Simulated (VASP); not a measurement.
Level of theory: PBEsol GGA, VASP's PBE PAW potentials (set 64) (plane waves; VASP).

VASP input:

**INCAR**
```
# general
SYSTEM =TePb
PREC   =Accurate
ENCUT  =240
LREAL  =F
LASPH  =T

# electronic loop
EDIFF  =1E-03
NELM   =100
ALGO   =Normal
LMAXMIX=4

# smearing
ISMEAR =0
SIGMA  =0.01

# functional
GGA    =PS

# ions
ISIF   =2

# output
LWAVE  =F
LCHARG =F
```

File KPOINTS:
```
Automatic mesh
0
Gamma
2 2 2
0.5 0.5 0.5
```

### POSCAR
```
TePb
1
    0.0000000000     3.3304250000     3.3304250000
    3.3304250000     0.0000000000     3.3304250000
    3.3304250000     3.3304250000     0.0000000000
Te Pb
1 1
Direct
  0.0000000000   0.0000000000   0.0000000000
  0.5000000000   0.5000000000   0.5000000000
```

POTCAR, in this order: Te Pb_d (PBE.64 set). Program: vasp_std.

Output

**OUTCAR**
```
 ion  position               nearest neighbor table
   1  0.000  0.000  0.000-   2 3.33   2 3.33   2 3.33   2 3.33   2 3.33   2 3.33
   2  0.500  0.500  0.500-   1 3.33   1 3.33   1 3.33   1 3.33   1 3.33   1 3.33
  LATTYP: Found a face centered cubic cell.
 ALAT       =     6.6608500000
 Subroutine PRICEL returns:
 Original cell was already a primitive cell.
 Subroutine GETGRP returns: Found 48 space group operations
The static configuration has the point symmetry O_h .
The dynamic configuration has the point symmetry O_h .
 Subroutine INISYM returns: Found 48 space group operations
 Subroutine IBZKPT returns following result:
 Found      2 irreducible k-points:

 Following reciprocal coordinates:
            Coordinates               Weight
  0.250000  0.250000  0.250000      8.000000
 -0.250000  0.250000  0.250000     24.000000
   k-points           NKPTS =      2   k-points in BZ     NKDIM =      2   number of bands    NBANDS=     14
   number of dos      NEDOS =    301   number of ions     NIONS =      2
   total plane-waves  NPLWV =  13824
   dimension x,y,z NGX =    24 NGY =   24 NGZ =   24
   dimension x,y,z NGXF=    48 NGYF=   48 NGZF=   48
   ions per type =               1   1
   PREC   = accura    normal or accurate (medium, high low for compatibility)
   ISTART =      0    job   : 0-new  1-cont  2-samecut
   ICHARG =      2    charge: 1-file 2-atom 10-const
   ISPIN  =      1    spin polarized calculation?
   LNONCOLLINEAR =      F non collinear calculations
   LSORBIT =      F    spin-orbit coupling
   INIWAV =      1    electr: 0-lowe 1-rand  2-diag
   ENCUT  =  240.0 eV  17.64 Ry    4.20 a.u.   5.95  5.95  5.95*2*pi/ulx,y,z
   NELM   =    100;   NELMIN=  2; NELMDL= -5     # of ELM steps
   EDIFF  = 0.1E-02   stopping-criterion for ELM
   LREAL  =      F    real-space projection
   NLSPLINE    = F    spline interpolate recip. space projectors
   LMAXMIX     =    4 max onsite mixed and CHGCAR
   VOSKOWN=      0    Vosko Wilk Nusair interpolation
   EDIFFG = 0.1E-01   stopping-criterion for IOM
   NSW    =      0    number of steps for IOM
   NBLOCK =      1;   KBLOCK =      1    inner block; outer block
   IBRION =     -1    ionic relax: 0-MD 1-quasi-New 2-CG
   NFREE  =      0    steps in history (QN), initial steepest desc. (CG)
   ISIF   =      2    stress and relaxation
   ISYM   =      2    0-nonsym 1-usesym 2-fastsym
   TEIN   =    0.0    initial temperature
   TEBEG  =    0.0;   TEEND  =   0.0 temperature during run
   SMASS  =  -3.00    Nose mass-parameter (am)
   PSTRESS=    0.0 pullay stress
   NELECT =      20.0000    total number of electrons
   EFERMI =   0.00;   METHOD = LEGACY
   ISMEAR =     0;   SIGMA  =   0.01  broadening in eV -4-tet -1-fermi 0-gaus
   IALGO  =     38    algorithm
   LDIAG  =      T    sub-space diagonalisation (order eigenvalues)
   IMIX   =      4    mixing-type and parameters
     AMIX     =   0.40;   BMIX     =  1.00
     AMIX_MAG =   1.60;   BMIX_MAG =  1.00
     AMIN     =   0.10
   GGA     = PS    functional components
   VOSKOWN =     0    Vosko Wilk Nusair interpolation
   LHFCALC =     F    Hartree Fock is set to
   LHFONE  =     F    Hartree Fock one center treatment
   AEXX    =    0.0000 exact exchange contribution
   IVDW    =     0    specifies the selected vdW correction
   LEPSILON=     F    determine dielectric tensor
   LRPA    =     F    only Hartree local field effects (RPA)
  energy-cutoff  :      240.00
  volume of cell :       73.88
      direct lattice vectors                 reciprocal lattice vectors
     0.000000000  3.330425000  3.330425000    -0.150130989  0.150130989  0.150130989
     3.330425000  0.000000000  3.330425000     0.150130989 -0.150130989  0.150130989
     3.330425000  3.330425000  0.000000000     0.150130989  0.150130989 -0.150130989
 k-point     1 :   0.2500 0.2500 0.2500  plane waves:     616
 k-point     2 :  -0.2500 0.2500 0.2500  plane waves:     626
 maximum number of plane-waves:       626
```

### OSZICAR
```
       N       E                     dE             d eps       ncg     rms          rms(c)
DAV:   1     0.113265663284E+03    0.11327E+03   -0.66682E+03    56   0.770E+02
DAV:   2    -0.231518783491E+01   -0.11558E+03   -0.11424E+03    68   0.265E+02
DAV:   3    -0.867565337378E+01   -0.63605E+01   -0.63494E+01    62   0.653E+01
DAV:   4    -0.877280868189E+01   -0.97155E-01   -0.97129E-01    68   0.111E+01
DAV:   5    -0.877612327583E+01   -0.33146E-02   -0.33146E-02    62   0.169E+00    0.338E+00
DAV:   6    -0.867555614392E+01    0.10057E+00   -0.27305E-01    56   0.360E+00    0.195E+00
DAV:   7    -0.867284433658E+01    0.27118E-02   -0.58848E-02    62   0.134E+00    0.927E-01
DAV:   8    -0.867328074265E+01   -0.43641E-03   -0.83739E-03    56   0.910E-01
   1 F= -.86732807E+01 E0= -.86732807E+01  d E =-.392133E-15
```

File OUTCAR:
```
------------------------ aborting loop because EDIFF is reached ----------------------------------------
  FORCE on cell =-STRESS in cart. coord.  units (eV):
  Direction    XX          YY          ZZ          XY          YZ          ZX
  --------------------------------------------------------------------------------------
  Total       -2.6536612     -2.6536612     -2.6536612     -0.0000000     -0.0000000      0.0000000
  in kB      -57.5475840    -57.5475840    -57.5475840     -0.0000000     -0.0000000      0.0000000
  external PRESSURE =     -57.5475840 kB  Pullay stress =       0.0000000 kB
  volume of cell :       73.88
      direct lattice vectors                 reciprocal lattice vectors
     0.000000000  3.330425000  3.330425000    -0.150130989  0.150130989  0.150130989
     3.330425000  0.000000000  3.330425000     0.150130989 -0.150130989  0.150130989
     3.330425000  3.330425000  0.000000000     0.150130989  0.150130989 -0.150130989
  FREE ENERGIE OF THE ION-ELECTRON SYSTEM (eV)
  ---------------------------------------------------
  free  energy   TOTEN  =        -8.6732807426 eV

  energy  without entropy=       -8.6732807426  energy(sigma->0) =       -8.67328074
```
(Selected blocks of OUTCAR.)

At this cut-off the stress carries a Pulay error, which pulls relaxed volumes low.

The structure is rock-salt PbTe from a computed database's entry, with the cell scaled, so the pressure isn't that of the entry's own cell; how the phase stands against others isn't given here. The cell was not relaxed at this level. The k-mesh is coarse (spacing up to 0.82 per Å, 2π included), so the numbers may not be converged in it. The run is one of a series of settings (EDIFF = 1E-03, ENCUT = 240, KPOINTS 2×2×2 Γ-centred mesh shifted by (0.5, 0.5, 0.5) against the base run), some of them coarse on purpose.
